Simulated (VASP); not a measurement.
OSZICAR of a VASP run on HfS2 (1T layered):

### OSZICAR
```
       N       E                     dE             d eps       ncg     rms          rms(c)
DAV:   1     0.105111223570E+03    0.10511E+03   -0.11050E+04   736   0.129E+03
DAV:   2    -0.128006304025E+02   -0.11791E+03   -0.11439E+03   923   0.258E+02
DAV:   3    -0.189658984394E+02   -0.61653E+01   -0.61561E+01   993   0.540E+01
DAV:   4    -0.190438890640E+02   -0.77991E-01   -0.77962E-01   989   0.707E+00
DAV:   5    -0.190457680472E+02   -0.18790E-02   -0.18786E-02  1000   0.979E-01    0.403E+01
DAV:   6    -0.163984014128E+02    0.26474E+01   -0.10184E+01   867   0.149E+01    0.337E+01
DAV:   7    -0.163549843247E+02    0.43417E-01   -0.10800E+00  1035   0.680E+00    0.127E+01
DAV:   8    -0.163595679291E+02   -0.45836E-02   -0.12227E-01   936   0.216E+00    0.771E-01
DAV:   9    -0.163545995218E+02    0.49684E-02   -0.27953E-02   902   0.965E-01    0.378E-01
DAV:  10    -0.163547909940E+02   -0.19147E-03   -0.42968E-03   972   0.380E-01    0.890E-02
DAV:  11    -0.163548189784E+02   -0.27984E-04   -0.18031E-04  1028   0.969E-02    0.523E-02
DAV:  12    -0.163548464341E+02   -0.27456E-04   -0.31920E-05   930   0.548E-02    0.424E-02
DAV:  13    -0.163548514867E+02   -0.50525E-05   -0.10953E-05  1035   0.305E-02    0.134E-02
DAV:  14    -0.163548512199E+02    0.26678E-06   -0.48080E-07   640   0.511E-03
   1 F= -.16354851E+02 E0= -.16354851E+02  d E =-.163549E+02
       N       E                     dE             d eps       ncg     rms          rms(c)
DAV:   1    -0.163553135593E+02   -0.46207E-03   -0.13557E-02   762   0.854E-01    0.327E-01
DAV:   2    -0.163550036676E+02    0.30989E-03   -0.98132E-04   930   0.193E-01    0.675E-02
DAV:   3    -0.163549254302E+02    0.78237E-04   -0.13001E-04   916   0.786E-02    0.330E-02
DAV:   4    -0.163549079395E+02    0.17491E-04   -0.41519E-05  1036   0.474E-02    0.368E-02
DAV:   5    -0.163549072290E+02    0.71053E-06   -0.13454E-06   703   0.897E-03
   2 F= -.16354907E+02 E0= -.16354907E+02  d E =-.560091E-04
       N       E                     dE             d eps       ncg     rms          rms(c)
DAV:   1    -0.163549289949E+02   -0.21055E-04   -0.57440E-04   783   0.175E-01    0.723E-02
DAV:   2    -0.163549159786E+02    0.13016E-04   -0.42532E-05   937   0.400E-02    0.150E-02
DAV:   3    -0.163549125688E+02    0.34098E-05   -0.54797E-06   937   0.161E-02    0.770E-03
DAV:   4    -0.163549120115E+02    0.55728E-06   -0.13831E-06   668   0.916E-03
   3 F= -.16354912E+02 E0= -.16354912E+02  d E =-.607917E-04
```

Q: Which electronic solver shows in the log?

A: It is blocked Davidson (ALGO = Normal, or the opening steps of other solvers). The INCAR had ALGO = Normal.

Q: Can the final energy be trusted as converged?

A: The calculation finished and met its thresholds. It stopped with EDIFF = 1E-6, NELM = 100, NSW = 60 and EDIFFG = -0.02 after 3 ionic steps (vdW-DF2, plane waves, VASP's PBE PAW potentials (set 64)).

The compound is HfS2 in the 1T layered structure. This run relaxes it. Symmetry was kept, so distortions that lower it aren't found. The start is the result of an earlier pass.
